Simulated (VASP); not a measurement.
Computed with r2SCAN meta-GGA, VASP's PBE PAW potentials (set 64) (plane waves; VASP).

Input for VASP

### POSCAR
```
Co3Ge2
1
    3.8674377389     0.0000000000     0.0000000000
   -1.9337188694     3.3492997812    -0.0000000000
    0.0000000000     0.0000000000     4.7922252218
Co Ge
3 2
Direct
  0.6666670000   0.3333330000   0.2421128457
  0.6666670000   0.3333330000   0.7578871543
  0.0000000000   0.0000000000   0.5000000000
  0.0000000000   0.0000000000   0.0000000000
  0.3333330000   0.6666670000   0.5000000000
```

**KPOINTS**
```
Regular mesh
0
G
  8 8 6
```

INCAR:
```
# general
SYSTEM  = Co3Ge2
PREC    = Accurate
ENCUT   = 400
LREAL   = .FALSE.
LASPH   = .TRUE.

# electronic loop
EDIFF   = 1E-6
NELM    = 100
ALGO    = Normal
LMAXMIX = 4
LMIXTAU = .TRUE.

# smearing
ISMEAR  = 1
SIGMA   = 0.1

# functional
METAGGA = R2SCAN

# spin
ISPIN   = 2

# ions
IBRION  = 2
NSW     = 60
ISIF    = 3
EDIFFG  = -0.02

# output
LWAVE   = .FALSE.
LCHARG  = .FALSE.
LORBIT  = 10
```

POTCAR, in this order: Co Ge_d (PBE.64 set). Program: vasp_std. The INCAR's line for the spin-polarised start is left out here.

What VASP printed:

OUTCAR:
```
 ion  position               nearest neighbor table
   1  0.667  0.333  0.242-   2 2.32   2 2.47   4 2.52   4 2.52   4 2.52   3 2.55   5 2.55   5 2.55
                             3 2.55   3 2.55   5 2.55
   2  0.667  0.333  0.758-   1 2.32   1 2.47   4 2.52   4 2.52   4 2.52   3 2.55   5 2.55   5 2.55
                             3 2.55   3 2.55   5 2.55
   3  0.000  0.000  0.500-   5 2.23   5 2.23   5 2.23   4 2.40   4 2.40   1 2.55   2 2.55   2 2.55
                             1 2.55   2 2.55   1 2.55
   4  0.000  0.000  0.000-   3 2.40   3 2.40   1 2.52   2 2.52   1 2.52   2 2.52   1 2.52   2 2.52
  LATTYP: Found a hexagonal cell.
 ALAT       =     3.8674377389
 C/A-ratio  =     1.2391214921
 Subroutine PRICEL returns:
 Original cell was already a primitive cell.
 Subroutine GETGRP returns: Found 12 space group operations
The static configuration has the point symmetry D_3h.
The dynamic configuration has the point symmetry D_3h.
The overall configuration has the point symmetry D_3h.
 Subroutine INISYM returns: Found 12 space group operations
 Subroutine IBZKPT returns following result:
 Found     40 irreducible k-points:

 Following reciprocal coordinates:
            Coordinates               Weight
  0.000000  0.000000  0.000000      1.000000
  0.125000 -0.000000  0.000000      6.000000
...
```

File OSZICAR:
```
       N       E                     dE             d eps       ncg     rms          rms(c)
DAV:   1     0.397082791701E+03    0.39708E+03   -0.21432E+04  6310   0.349E+03
DAV:   2    -0.391265983637E+01   -0.40100E+03   -0.38641E+03  5600   0.655E+02
DAV:   3    -0.746343489131E+02   -0.70722E+02   -0.68605E+02  5659   0.205E+02
DAV:   4    -0.778940417883E+02   -0.32597E+01   -0.32386E+01  6404   0.541E+01
DAV:   5    -0.779660072013E+02   -0.71965E-01   -0.71932E-01  6660   0.751E+00    0.227E+01
DAV:   6    -0.789008879409E+02   -0.93488E+00   -0.78104E+01  5939   0.120E+02    0.392E+01
DAV:   7    -0.710495514744E+02    0.78513E+01   -0.62628E+01  5986   0.105E+02    0.182E+01
DAV:   8    -0.671245200321E+02    0.39250E+01   -0.10871E+01  6381   0.596E+01    0.356E+00
DAV:   9    -0.674420274134E+02   -0.31751E+00   -0.29791E+00  7361   0.190E+01    0.318E+00
DAV:  10    -0.674022491217E+02    0.39778E-01   -0.42706E-01  6077   0.933E+00    0.157E+00
DAV:  11    -0.674023502130E+02   -0.10109E-03   -0.99042E-02  6613   0.413E+00    0.569E-01
DAV:  12    -0.674065144279E+02   -0.41642E-02   -0.25837E-02  6700   0.136E+00    0.368E-01
DAV:  13    -0.674085424512E+02   -0.20280E-02   -0.92001E-03  7483   0.877E-01    0.257E-01
DAV:  14    -0.674091087373E+02   -0.56629E-03   -0.26391E-03  6733   0.686E-01    0.122E-01
DAV:  15    -0.674092724542E+02   -0.16372E-03   -0.59599E-04  6257   0.243E-01    0.632E-02
DAV:  16    -0.674092862236E+02   -0.13769E-04   -0.14184E-04  7151   0.109E-01    0.301E-02
DAV:  17    -0.674092923397E+02   -0.61162E-05   -0.51686E-05  5952   0.661E-02    0.195E-02
DAV:  18    -0.674092959221E+02   -0.35823E-05   -0.24360E-05  6218   0.504E-02    0.105E-02
DAV:  19    -0.674092975645E+02   -0.16425E-05   -0.60881E-06  4572   0.235E-02    0.546E-03
DAV:  20    -0.674092983059E+02   -0.74140E-06   -0.22848E-06  3180   0.130E-02
   1 F= -.67409298E+02 E0= -.67410125E+02  d E =-.674093E+02  mag=     2.6878
       N       E                     dE             d eps       ncg     rms          rms(c)
DAV:   1    -0.689319772005E+02   -0.15227E+01   -0.21465E+01  5905   0.708E+01    0.935E+00
DAV:   2    -0.684697219486E+02    0.46226E+00   -0.10139E+01  6131   0.404E+01    0.718E+00
DAV:   3    -0.675422098246E+02    0.92751E+00   -0.30285E+00  6034   0.249E+01    0.294E+00
DAV:   4    -0.676034032854E+02   -0.61193E-01   -0.92369E-01  7669   0.157E+01    0.542E+00
DAV:   5    -0.674164233541E+02    0.18698E+00   -0.75567E-01  6478   0.129E+01    0.116E+00
DAV:   6    -0.674096444235E+02    0.67789E-02   -0.44526E-02  6110   0.254E+00    0.476E-01
DAV:   7    -0.674082867559E+02    0.13577E-02   -0.56995E-03  7166   0.939E-01    0.305E-01
DAV:   8    -0.674080171732E+02    0.26958E-03   -0.31111E-03  6876   0.756E-01    0.110E-01
DAV:   9    -0.674081499065E+02   -0.13273E-03   -0.71562E-04  5875   0.260E-01    0.541E-02
DAV:  10    -0.674081699830E+02   -0.20077E-04   -0.53647E-05  7043   0.740E-02    0.251E-02
DAV:  11    -0.674081810941E+02   -0.11111E-04   -0.24113E-05  7103   0.542E-02    0.985E-03
DAV:  12    -0.674081818990E+02   -0.80490E-06   -0.53308E-06  5525   0.254E-02
   2 F= -.67408182E+02 E0= -.67408927E+02  d E =0.111641E-02  mag=     2.9137
       N       E                     dE             d eps       ncg     rms          rms(c)
DAV:   1    -0.678369088951E+02   -0.42873E+00   -0.55251E+00  5937   0.334E+01    0.486E+00
DAV:   2    -0.676780075112E+02    0.15890E+00   -0.22964E+00  6031   0.206E+01    0.363E+00
DAV:   3    -0.674800454876E+02    0.19796E+00   -0.86589E-01  6075   0.137E+01    0.218E+00
DAV:   4    -0.675015322217E+02   -0.21487E-01   -0.44494E-01  6645   0.105E+01    0.294E+00
DAV:   5    -0.674305578426E+02    0.70974E-01   -0.13249E-01  7030   0.679E+00    0.545E-01
DAV:   6    -0.674288734515E+02    0.16844E-02   -0.11545E-02  6445   0.103E+00    0.273E-01
DAV:   7    -0.674283822985E+02    0.49115E-03   -0.33845E-03  6912   0.882E-01    0.988E-02
DAV:   8    -0.674283133286E+02    0.68970E-04   -0.60443E-04  7278   0.378E-01    0.431E-02
DAV:   9    -0.674283275232E+02   -0.14195E-04   -0.77816E-05  5901   0.764E-02    0.278E-02
DAV:  10    -0.674283241756E+02    0.33476E-05   -0.16766E-05  6864   0.431E-02    0.956E-03
DAV:  11    -0.674283231296E+02    0.10460E-05   -0.69016E-06  5476   0.325E-02    0.448E-03
DAV:  12    -0.674283253968E+02   -0.22672E-05   -0.16626E-06  3492   0.108E-02    0.220E-03
DAV:  13    -0.674283262552E+02   -0.85837E-06   -0.32389E-07  2863   0.567E-03
   3 F= -.67428326E+02 E0= -.67429196E+02  d E =-.190279E-01  mag=     2.7689
```

File OUTCAR:
```
------------------------ aborting loop because EDIFF is reached ----------------------------------------
  FORCE on cell =-STRESS in cart. coord.  units (eV):
  Direction    XX          YY          ZZ          XY          YZ          ZX
  --------------------------------------------------------------------------------------
  Total       -0.0488227     -0.0488227      0.0949317     -0.0000000      0.0000000      0.0000000
  in kB       -1.2312295     -1.2312299      2.3940219     -0.0000000      0.0000000      0.0000000
  external PRESSURE =      -0.0228125 kB  Pullay stress =       0.0000000 kB
  volume of cell :       63.53
      direct lattice vectors                 reciprocal lattice vectors
     3.896475179  0.000000000  0.000000000     0.256642210  0.148172429  0.000000000
    -1.948237590  3.374446952 -0.000000000    -0.000000000  0.296344857  0.000000000
     0.000000000  0.000000000  4.831913156    -0.000000000  0.000000000  0.206957362
 POSITION                                       TOTAL-FORCE (eV/Angst)
 -----------------------------------------------------------------------------------
      1.94824      1.12481      1.16877        -0.000000     -0.000000      0.001551
      1.94824      1.12481      3.66315        -0.000000     -0.000000     -0.001551
     -0.00000      0.00000      2.41596         0.000000     -0.000000      0.000000
     -0.00000      0.00000      4.83191        -0.000000     -0.000000      0.000000
     -0.00000      2.24963      2.41596         0.000000      0.000000      0.000000
 -----------------------------------------------------------------------------------
    total drift:                                0.000708     -0.000410      0.000000
  FREE ENERGIE OF THE ION-ELECTRON SYSTEM (eV)
  ---------------------------------------------------
  free  energy   TOTEN  =       -67.4283262552 eV

  energy  without entropy=      -67.4309356673  energy(sigma->0) =      -67.42919606

 total charge

# of ion       s       p       d       tot
------------------------------------------
    1        0.445   0.529   7.356   8.330
    2        0.445   0.529   7.356   8.330
    3        0.494   0.660   7.550   8.704
    4        1.077   1.228  10.089  12.394
    5        1.106   1.311  10.136  12.553
--------------------------------------------------
tot          3.568   4.257  42.486  50.311

 magnetization (x)

# of ion       s       p       d       tot
------------------------------------------
    1        0.007  -0.006   1.257   1.258
    2        0.007  -0.006   1.257   1.258
    3       -0.006  -0.033   0.554   0.516
    4       -0.003  -0.041  -0.015  -0.059
    5       -0.002  -0.057  -0.013  -0.072
--------------------------------------------------
tot          0.004  -0.142   3.040   2.901

 reached required accuracy - stopping structural energy minimisation
```
(Selected blocks of OUTCAR.)

**CONTCAR**
```
Co3Ge2
   1.00000000000000
     3.8964751791969001    0.0000000000004335    0.0000000000000000
    -1.9482375895476991    3.3744469523334217   -0.0000000000000000
     0.0000000000000000    0.0000000000000000    4.8319131557936386
  Co              Ge
     3     2
Direct
     0.6666669999999968    0.3333330000000032    0.2418847415066400
     0.6666669999999968    0.3333330000000032    0.7581152584933600
     0.0000000000000000    0.0000000000000000    0.5000000000000000
     0.0000000000000000    0.0000000000000000    1.0000000000000000
     0.3333330000000032    0.6666669999999968    0.5000000000000000
```

Energy and stress use the plane-wave basis of the starting cell. The run has a spin-polarised start.

The structure comes from a computed database's Co3Ge2 entry (P-6m2); how it stands against other phases isn't given here. This run relaxes it. Symmetry was kept, so distortions that lower it aren't found. The start is the result of an earlier pass.
